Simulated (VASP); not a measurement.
Here is the system:

```
Te
1.0
    2.02882    -3.51402     0.00000
    2.02882     3.51402     0.00000
    0.00000     0.00000     5.96805
Te
3
Direct
  0.00000   0.30095   0.66667
  0.69905   0.69905   0.00000
  0.30095   0.00000   0.33333
```

All values below come from LDA (Ceperley-Alder, Perdew-Zunger), VASP's LDA PAW potentials (set 64) (plane waves; VASP). Numerical set-up: 500 eV cut-off, 9×9×5 Γ-centred mesh, first-order Methfessel-Paxton smearing of 0.10 eV, potentials Te.

**Question.** This cell is already compressed, to a calculated pressure of about 5.1 GPa. Its ions, cell shape and volume are relaxed further at an external pressure of 5.0 GPa. What does this cell relax into?

**Answer.** 
```
Te
1.0
    2.03849    -3.53076     0.00000
    2.03849     3.53076     0.00000
    0.00000     0.00000     5.93149
Te
3
Direct
  0.00000   0.30195   0.66667
  0.69805   0.69805   0.00000
  0.30195   0.00000   0.33333
```
Space group P3_121 (152), at a tolerance of 0.03 Å.

**Question.** How do energy and volume change from the first to the last step?

**Answer.** The energy (σ→0) changes by -3.3 meV/atom and the volume by +0.3 %, in 5 ionic steps. These are small leftovers of a relaxation that started close to its end, not the effect of compressing Te from zero pressure.

The compound is Te in the trig structure. This run relaxes it under an external pressure of 5 GPa. Symmetry was kept, so distortions that lower it aren't found.
